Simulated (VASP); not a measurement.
Data:

```
CELL_PARAMETERS angstrom
      2.12000    -3.67195     0.00000
      2.12000     3.67195     0.00000
      0.00000     0.00000     6.86000
ATOMIC_POSITIONS crystal
  Cd 0.00000 0.00000 0.00000
  I  0.33333 0.66667 0.24900
  I  0.66667 0.33333 0.75100
```

The numbers are results of PBE GGA, VASP's PBE PAW potentials (set 64) (plane waves; VASP), not measurements. Settings: 400 eV cut-off, 5×5×3 Γ-centred mesh, Gaussian smearing of 0.050 eV, potentials Cd I.

Q: Give the stress tensor in GPa (positive for a compressed cell).

A: 
```
1.92  0.00  0.00
0.00  1.92  0.00
0.00  0.00  1.87
```
The pressure is its mean diagonal, 1.90 GPa.

The compound is CdI2 in the 1T layered structure. The cell was not relaxed at this level.
